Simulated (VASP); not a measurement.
OSZICAR of a VASP run on Mg2Ge (space group Fm-3m):

**OSZICAR**
```
       N       E                     dE             d eps       ncg     rms          rms(c)
DAV:   1     0.973255278744E+02    0.97326E+02   -0.65988E+03   590   0.171E+03
DAV:   2     0.456657971060E+01   -0.92759E+02   -0.89828E+02   528   0.426E+02
DAV:   3    -0.993271723946E+01   -0.14499E+02   -0.14384E+02   638   0.121E+02
DAV:   4    -0.103952446225E+02   -0.46253E+00   -0.46215E+00   586   0.240E+01
DAV:   5    -0.104039349486E+02   -0.86903E-02   -0.86887E-02   636   0.330E+00    0.341E+00
DAV:   6    -0.990525002872E+01    0.49868E+00   -0.65077E-01   594   0.443E+00    0.173E+00
DAV:   7    -0.980249931414E+01    0.10275E+00   -0.30638E-01   600   0.371E+00    0.555E-01
DAV:   8    -0.979965977231E+01    0.28395E-02   -0.20337E-02   630   0.210E+00    0.307E-01
DAV:   9    -0.979943401288E+01    0.22576E-03   -0.52344E-04   622   0.294E-01    0.917E-02
DAV:  10    -0.979931827955E+01    0.11573E-03   -0.65925E-04   622   0.446E-01    0.173E-02
DAV:  11    -0.979931288150E+01    0.53980E-05   -0.81428E-05   618   0.684E-02    0.800E-03
DAV:  12    -0.979931150941E+01    0.13721E-05   -0.78036E-06   520   0.193E-02    0.164E-03
DAV:  13    -0.979931149603E+01    0.13382E-07   -0.49281E-07   370   0.652E-03
   1 F= -.97993115E+01 E0= -.97987915E+01  d E =-.103990E-02  mag=    -0.0000     0.0000     0.0000
```

**Question.** Which electronic solver shows in the log?

**Answer.** It is blocked Davidson (ALGO = Normal, or the opening steps of other solvers). The INCAR had ALGO = Normal.

**Question.** How was spin treated?

**Answer.** With non-collinear spinors: mag has three components.

**Question.** Can the final energy be trusted as converged?

**Answer.** Only as far as self-consistency goes: the loop met EDIFF = 1E-6 at step 13, well within NELM = 100. The log can't show whether the cutoff (300 eV) and the Γ-centred 5×5×5 k-mesh suffice (LDA (Ceperley-Alder, Perdew-Zunger) with spin-orbit coupling, plane waves, VASP's LDA PAW potentials (set 64)).

The structure is a typed Mg2Ge crystal. The cell was not relaxed at this level. The run is one of a series of settings (GGA_COMPAT = .FALSE., LNONCOLLINEAR = .TRUE., LSORBIT = .TRUE., MAGMOM = 0.0 0.0 0.0 0.0 0.0 0.0 0.0 0.0 0.0, program vasp_ncl against the base run), some of them coarse on purpose.
